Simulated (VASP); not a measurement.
Method: PBE GGA, VASP's PBE PAW potentials (set 64) (plane waves; VASP).

Input for VASP

File POSCAR:
```
MoSe2
1
    1.6271318022    -2.8182753761     0.0000000000
    1.6271318022     2.8182753761     0.0000000000
    0.0000000000     0.0000000000    14.7292008506
Mo Se
2 4
Direct
  0.3333330000   0.6666670000   0.2500000000
  0.6666670000   0.3333330000   0.7500000000
  0.3333330000   0.6666670000   0.8611254263
  0.6666670000   0.3333330000   0.3611254263
  0.6666670000   0.3333330000   0.1388745737
  0.3333330000   0.6666670000   0.6388745737
```

### INCAR
```
# general
SYSTEM =MoSe2
PREC   =Accurate
ENCUT  =520   # plane-wave cut-off (eV)
LREAL  =F
LASPH  =T   # aspherical one-centre terms

# electronic loop
EDIFF  =1E-7   # SCF stop (eV)
NELM   =100
ALGO   =Normal   # blocked Davidson
LMAXMIX=4   # l cut-off of mixed one-centre charges

# smearing
ISMEAR =0   # Gaussian
SIGMA  =0.05   # width (eV)

# functional
GGA    =PE   # PBE

# ions
IBRION =2
NSW    =30   # most ionic steps
ISIF   =4
EDIFFG =-0.01   # ionic stop

# output
LWAVE  =F
LCHARG =F
```

KPOINTS:
```
Regular mesh
0
G
8 8 2
```

POTCAR, in this order: Mo_sv Se (PBE.64 set). Program: vasp_std.

What VASP printed:

File OUTCAR:
```
 ion  position               nearest neighbor table
   1  0.333  0.667  0.250-   4 2.49   5 2.49   4 2.49   5 2.49   4 2.49   5 2.49
   2  0.667  0.333  0.750-   3 2.49   6 2.49   3 2.49   6 2.49   3 2.49   6 2.49
   3  0.333  0.667  0.861-   2 2.49   2 2.49   2 2.49
   4  0.667  0.333  0.361-   1 2.49   1 2.49   1 2.49
   5  0.667  0.333  0.139-   1 2.49   1 2.49   1 2.49
   6  0.333  0.667  0.639-   2 2.49   2 2.49   2 2.49
  LATTYP: Found a hexagonal cell.
 ALAT       =     3.2542639717
 C/A-ratio  =     4.5261235655
 Subroutine PRICEL returns:
 Original cell was already a primitive cell.
 Subroutine GETGRP returns: Found 24 space group operations
The static configuration has the point symmetry D_3d.
 The point group associated with its full space group is D_6h.
The dynamic configuration has the point symmetry D_3d.
 Subroutine INISYM returns: Found 24 space group operations
 Subroutine IBZKPT returns following result:
 Found     20 irreducible k-points:

 Following reciprocal coordinates:
            Coordinates               Weight
  0.000000  0.000000  0.000000      1.000000
  0.125000 -0.000000  0.000000      6.000000
  0.250000 -0.000000  0.000000      6.000000
...
```

**OSZICAR**
```
...
DAV:   1     0.445981373338E+03    0.44598E+03   -0.28874E+04  1408   0.154E+03
DAV:   2    -0.165473929626E+02   -0.46253E+03   -0.45261E+03  1561   0.373E+02
DAV:   3    -0.411033314484E+02   -0.24556E+02   -0.24373E+02  1595   0.751E+01
DAV:   4    -0.416429896380E+02   -0.53966E+00   -0.53802E+00  1540   0.108E+01
DAV:   5    -0.416572320927E+02   -0.14242E-01   -0.14237E-01  1643   0.157E+00    0.277E+01
DAV:   6    -0.404002090114E+02    0.12570E+01   -0.13593E+01  1387   0.195E+01    0.798E+00
DAV:   7    -0.401153507772E+02    0.28486E+00   -0.82612E+00  1390   0.132E+01    0.724E+00
DAV:   8    -0.397959344279E+02    0.31942E+00   -0.13604E+00  1585   0.619E+00    0.163E+00
DAV:   9    -0.397989535788E+02   -0.30192E-02   -0.11745E-01  1592   0.166E+00    0.924E-01
DAV:  10    -0.397960132221E+02    0.29404E-02   -0.23925E-02  1640   0.912E-01    0.117E-01
DAV:  11    -0.397963604499E+02   -0.34723E-03   -0.79317E-04  1485   0.162E-01    0.448E-02
DAV:  12    -0.397964347148E+02   -0.74265E-04   -0.30629E-04  1542   0.102E-01    0.213E-02
DAV:  13    -0.397964732290E+02   -0.38514E-04   -0.63982E-05  1499   0.372E-02    0.110E-02
DAV:  14    -0.397964774060E+02   -0.41770E-05   -0.12064E-05  1670   0.179E-02    0.351E-03
DAV:  15    -0.397964776557E+02   -0.24974E-06   -0.10920E-06  1369   0.480E-03    0.333E-03
DAV:  16    -0.397964777156E+02   -0.59827E-07   -0.32517E-07  1268   0.273E-03
   1 F= -.39796478E+02 E0= -.39796478E+02  d E =-.397965E+02
       N       E                     dE             d eps       ncg     rms          rms(c)
DAV:   1    -0.398775820853E+02   -0.81104E-01   -0.82194E+00  1268   0.130E+01    0.236E+00
DAV:   2    -0.399004187471E+02   -0.22837E-01   -0.47180E-01  1415   0.263E+00    0.109E+00
DAV:   3    -0.398986270967E+02    0.17917E-02   -0.62627E-02  1520   0.125E+00    0.864E-01
DAV:   4    -0.398946320960E+02    0.39950E-02   -0.19838E-02  1501   0.659E-01    0.336E-01
DAV:   5    -0.398946638120E+02   -0.31716E-04   -0.12792E-03  1519   0.179E-01    0.557E-02
DAV:   6    -0.398946241321E+02    0.39680E-04   -0.17446E-04  1513   0.717E-02    0.264E-02
DAV:   7    -0.398946258727E+02   -0.17406E-05   -0.21503E-05  1636   0.202E-02    0.467E-03
DAV:   8    -0.398946279751E+02   -0.21024E-05   -0.22033E-06  1307   0.826E-03    0.260E-03
DAV:   9    -0.398946286413E+02   -0.66620E-06   -0.85141E-07  1261   0.441E-03    0.530E-04
DAV:  10    -0.398946287014E+02   -0.60104E-07   -0.41616E-08  1029   0.103E-03
   2 F= -.39894629E+02 E0= -.39894629E+02  d E =-.981510E-01
       N       E                     dE             d eps       ncg     rms          rms(c)
DAV:   1    -0.398946315638E+02   -0.29225E-05   -0.28737E-04  1324   0.764E-02    0.140E-02
DAV:   2    -0.398946326246E+02   -0.10609E-05   -0.15192E-05  1410   0.151E-02    0.591E-03
DAV:   3    -0.398946328345E+02   -0.20991E-06   -0.12882E-06  1406   0.591E-03    0.449E-03
DAV:   4    -0.398946328511E+02   -0.16554E-07   -0.51188E-07  1199   0.355E-03
   3 F= -.39894633E+02 E0= -.39894633E+02  d E =-.981551E-01
       N       E                     dE             d eps       ncg     rms          rms(c)
DAV:   1    -0.401139622354E+02   -0.21933E+00   -0.95395E+00  1248   0.193E+01    0.254E+00
DAV:   2    -0.399842609785E+02    0.12970E+00   -0.72631E-01  1389   0.446E+00    0.136E+00
DAV:   3    -0.399553612999E+02    0.28900E-01   -0.10655E-01  1513   0.180E+00    0.535E-01
DAV:   4    -0.399456004759E+02    0.97608E-02   -0.41836E-02  1473   0.965E-01    0.265E-01
DAV:   5    -0.399450837023E+02    0.51677E-03   -0.46951E-03  1546   0.310E-01    0.721E-02
DAV:   6    -0.399450508388E+02    0.32864E-04   -0.58384E-04  1531   0.110E-01    0.362E-02
DAV:   7    -0.399450915315E+02   -0.40693E-04   -0.76312E-05  1465   0.434E-02    0.155E-02
DAV:   8    -0.399450965479E+02   -0.50164E-05   -0.11683E-05  1499   0.196E-02    0.294E-03
DAV:   9    -0.399450984534E+02   -0.19055E-05   -0.19633E-06  1299   0.676E-03    0.167E-03
DAV:  10    -0.399450987741E+02   -0.32070E-06   -0.40334E-07  1325   0.337E-03    0.524E-04
DAV:  11    -0.399450988475E+02   -0.73451E-07   -0.53849E-08   959   0.124E-03
   4 F= -.39945099E+02 E0= -.39945099E+02  d E =-.504660E-01
       N       E                     dE             d eps       ncg     rms          rms(c)
DAV:   1    -0.403828607477E+02   -0.43776E+00   -0.23447E+01  1240   0.302E+01    0.393E+00
DAV:   2    -0.400657965283E+02    0.31706E+00   -0.16217E+00  1345   0.685E+00    0.206E+00
DAV:   3    -0.399975557180E+02    0.68241E-01   -0.23185E-01  1510   0.271E+00    0.817E-01
DAV:   4    -0.399762385295E+02    0.21317E-01   -0.91198E-02  1476   0.144E+00    0.388E-01
DAV:   5    -0.399751558305E+02    0.10827E-02   -0.10854E-02  1561   0.472E-01    0.119E-01
DAV:   6    -0.399750833038E+02    0.72527E-04   -0.13596E-03  1558   0.172E-01    0.510E-02
DAV:   7    -0.399751588793E+02   -0.75576E-04   -0.13133E-04  1484   0.571E-02    0.206E-02
DAV:   8    -0.399751691244E+02   -0.10245E-04   -0.23559E-05  1457   0.273E-02    0.431E-03
DAV:   9    -0.399751722971E+02   -0.31727E-05   -0.38524E-06  1329   0.978E-03    0.177E-03
DAV:  10    -0.399751728442E+02   -0.54715E-06   -0.48877E-07  1297   0.339E-03    0.945E-04
DAV:  11    -0.399751729823E+02   -0.13804E-06   -0.13619E-07  1096   0.175E-03    0.274E-04
DAV:  12    -0.399751729956E+02   -0.13295E-07   -0.92025E-09   872   0.479E-04
   5 F= -.39975173E+02 E0= -.39975173E+02  d E =-.805401E-01
       N       E                     dE             d eps       ncg     rms          rms(c)
DAV:   1    -0.399756065476E+02   -0.43357E-03   -0.25659E-02  1240   0.100E+00    0.135E-01
DAV:   2    -0.399752584207E+02    0.34813E-03   -0.19678E-03  1441   0.233E-01    0.719E-02
DAV:   3    -0.399751793912E+02    0.79030E-04   -0.31117E-04  1582   0.953E-02    0.280E-02
DAV:   4    -0.399751520115E+02    0.27380E-04   -0.11364E-04  1489   0.504E-02    0.147E-02
DAV:   5    -0.399751499689E+02    0.20426E-05   -0.12872E-05  1562   0.165E-02    0.339E-03
DAV:   6    -0.399751498121E+02    0.15684E-06   -0.15026E-06  1370   0.556E-03    0.176E-03
DAV:   7    -0.399751498514E+02   -0.39344E-07   -0.14869E-07  1085   0.208E-03
   6 F= -.39975150E+02 E0= -.39975150E+02  d E =-.805170E-01
       N       E                     dE             d eps       ncg     rms          rms(c)
DAV:   1    -0.399748635474E+02    0.28626E-03   -0.15606E-01  1268   0.150E+00    0.290E-01
DAV:   2    -0.399754245378E+02   -0.56099E-03   -0.72748E-03  1422   0.318E-01    0.123E-01
DAV:   3    -0.399754139554E+02    0.10582E-04   -0.13540E-04  1471   0.582E-02    0.775E-02
DAV:   4    -0.399754175351E+02   -0.35797E-05   -0.13740E-04  1552   0.576E-02    0.282E-02
DAV:   5    -0.399754052725E+02    0.12263E-04   -0.70039E-05  1456   0.385E-02    0.409E-03
DAV:   6    -0.399754054366E+02   -0.16411E-06   -0.40655E-06  1304   0.888E-03    0.466E-03
DAV:   7    -0.399754052893E+02    0.14731E-06   -0.20335E-07  1076   0.214E-03    0.124E-03
DAV:   8    -0.399754052864E+02    0.29295E-08   -0.22010E-08   865   0.803E-04
   7 F= -.39975405E+02 E0= -.39975405E+02  d E =-.255435E-03
       N       E                     dE             d eps       ncg     rms          rms(c)
DAV:   1    -0.399755463681E+02   -0.14108E-03   -0.26754E-02  1268   0.619E-01    0.121E-01
DAV:   2    -0.399756458988E+02   -0.99531E-04   -0.12425E-03  1422   0.131E-01    0.505E-02
DAV:   3    -0.399756472033E+02   -0.13045E-05   -0.21690E-05  1471   0.232E-02    0.321E-02
DAV:   4    -0.399756507831E+02   -0.35798E-05   -0.20574E-05  1552   0.224E-02    0.120E-02
DAV:   5    -0.399756488712E+02    0.19119E-05   -0.10763E-05  1440   0.152E-02    0.171E-03
DAV:   6    -0.399756487609E+02    0.11029E-06   -0.71202E-07  1283   0.372E-03    0.193E-03
DAV:   7    -0.399756488325E+02   -0.71636E-07   -0.29824E-08   788   0.877E-04
   8 F= -.39975649E+02 E0= -.39975649E+02  d E =-.498981E-03
```

File OUTCAR:
```
------------------------ aborting loop because EDIFF is reached ----------------------------------------
  FORCE on cell =-STRESS in cart. coord.  units (eV):
  Direction    XX          YY          ZZ          XY          YZ          ZX
  --------------------------------------------------------------------------------------
  Total        0.1883294      0.1883295      0.2445817      0.0000000      0.0000000     -0.0000000
  in kB        2.2336414      2.2336423      2.9008090      0.0000000      0.0000000     -0.0000000
  external PRESSURE =       2.4560309 kB  Pullay stress =       0.0000000 kB
  volume of cell :      135.09
      direct lattice vectors                 reciprocal lattice vectors
     1.660045026 -2.875282917  0.000000000     0.301196650 -0.173895931  0.000000000
     1.660045026  2.875282917 -0.000000000     0.301196650  0.173895931  0.000000000
    -0.000000000  0.000000000 14.150927051     0.000000000  0.000000000  0.070666748
  FREE ENERGIE OF THE ION-ELECTRON SYSTEM (eV)
  ---------------------------------------------------
  free  energy   TOTEN  =       -39.9756488325 eV

  energy  without entropy=      -39.9756488325  energy(sigma->0) =      -39.97564883

 reached required accuracy - stopping structural energy minimisation
```
(Selected blocks of OUTCAR.)

**CONTCAR**
```
MoSe2
   1.00000000000000
     1.6600450258715740   -2.8752829169635974    0.0000000000000000
     1.6600450258715740    2.8752829169635974   -0.0000000000000000
    -0.0000000000000000    0.0000000000000000   14.1509270507311431
  Mo              Se
     2     4
Direct
     0.3333330000000032    0.6666669999999968    0.2500000000000000
     0.6666669999999968    0.3333330000000032    0.7500000000000000
     0.3333330000000032    0.6666669999999968    0.8680456883902349
     0.6666669999999968    0.3333330000000032    0.3680456883902349
     0.6666669999999968    0.3333330000000032    0.1319543116097651
     0.3333330000000032    0.6666669999999968    0.6319543116097651
```

Without a dispersion term in the relaxation, distances and binding between the weakly bound layers, chains or molecules are unreliable, and so is what depends on them.

The compound is MoSe2 in the 2H layered structure. This cell is one point of a volume scan, at 0.94 of the reference volume. Symmetry was kept, so distortions that lower it aren't found.
